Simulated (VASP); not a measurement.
Set up this calculation in VASP 6.6.1, as the native input.

```yaml
Task: single point
Functional: PBE
Dispersion: D3(BJ)
Potentials_or_basis: VASP PAW PBE potentials, release 64 (Cu, O, C, H)
Cutoff: 400 eV
k_mesh: 4 × 4 × 1
Occupations: methfessel-paxton, width 0.1 eV
Spin: no spin polarisation
Further_INCAR_settings: LREAL = Auto; ALGO = Fast; EDIFF = 1e-06; NBANDS = 232; ISYM = 0
```

The structure of Cu36HCO2 lies in POSCAR:

```
Cu36HCO2
1.0
    7.6579664403      0.0000000000      0.0000000000
    3.8289832201      6.6319934786      0.0000000000
    0.0000000000      0.0000000000     22.7527034153
Cu O C H
36 2 1 1
Direct
    0.0000000000      0.0000000000      0.1099000000
    0.3333000000      0.0000000000      0.1099000000
    0.6667000000      0.0000000000      0.1099000000
    0.0000000000      0.3333000000      0.1099000000
    0.3333000000      0.3333000000      0.1099000000
    0.6667000000      0.3333000000      0.1099000000
    0.0000000000      0.6667000000      0.1099000000
    0.3333000000      0.6667000000      0.1099000000
    0.6667000000      0.6667000000      0.1099000000
    0.1111000000      0.1111000000      0.2015000000
    0.4444000000      0.1111000000      0.2015000000
    0.7778000000      0.1111000000      0.2015000000
    0.1111000000      0.4444000000      0.2015000000
    0.4444000000      0.4444000000      0.2015000000
    0.7778000000      0.4444000000      0.2015000000
    0.1111000000      0.7778000000      0.2015000000
    0.4444000000      0.7778000000      0.2015000000
    0.7778000000      0.7778000000      0.2015000000
    0.8902000000      0.2196000000      0.2910000000
    0.2224000000      0.2218000000      0.2901000000
    0.5566000000      0.2210000000      0.2903000000
    0.8886000000      0.5558000000      0.2899000000
    0.2222000000      0.5561000000      0.2900000000
    0.5557000000      0.5558000000      0.2897000000
    0.8889000000      0.8907000000      0.2913000000
    0.2189000000      0.8905000000      0.2912000000
    0.5562000000      0.8891000000      0.2901000000
    0.0016000000      0.9998000000      0.3838000000
    0.3343000000      0.0005000000      0.3790000000
    0.6623000000      0.0003000000      0.3803000000
    0.0008000000      0.3353000000      0.3791000000
    0.3328000000      0.3340000000      0.3794000000
    0.6649000000      0.3362000000      0.3786000000
    0.0013000000      0.6636000000      0.3787000000
    0.3356000000      0.6644000000      0.3789000000
    0.6670000000      0.6660000000      0.3790000000
    0.9679000000      0.0050000000      0.4690000000
    0.7827000000      0.0026000000      0.5463000000
    0.8192000000      0.0016000000      0.4946000000
    0.7011000000      0.9968000000      0.4617000000
```

The cell was built by a generator and needn't be a form met in nature.

One way to write it, as run:

INCAR

```
PREC = Accurate ; ENCUT = 400
EDIFF = 1E-6 ; ISMEAR = 1
SIGMA = 0.1 ; LREAL = Auto
LASPH = True ; NELM = 100
ALGO = Fast ; ISIF = 2
LWAVE = False ; LCHARG = False
GGA = PE ; IVDW = 12
NBANDS = 232 ; ISYM = 0
```

KPOINTS

```
Automatic mesh
0
Gamma
  4 4 1
```

Potentials or basis: VASP PAW PBE potentials, release 64 (Cu, O, C, H).

Launch:

```console
$ cat potpaw_PBE.64/Cu/POTCAR potpaw_PBE.64/O/POTCAR potpaw_PBE.64/C/POTCAR potpaw_PBE.64/H/POTCAR > POTCAR
$ mpirun -np 8 vasp_std > vasp.out
```

It gave:

```
Largest force              : 0.531 eV/Å
Band gap on the k mesh     : none (metal or under the smearing width)
Dispersion energy per atom : -0.403 eV
```

Caveat: the standard files for N, O and F lose accuracy on very short bonds; an odd number of electrons without spin polarisation forces a metal; a magnetic or distorted state may lie lower; the run has no spin polarisation; semilocal functionals often make such compounds metallic where correlation or magnetic order opens a gap, which also shifts bond lengths.

Wall time 9.5 min on 8 MPI ranks on AMD EPYC 9R45 96-Core Processor (Zen 5), on a shared host, peak memory 0.4 GiB a rank.
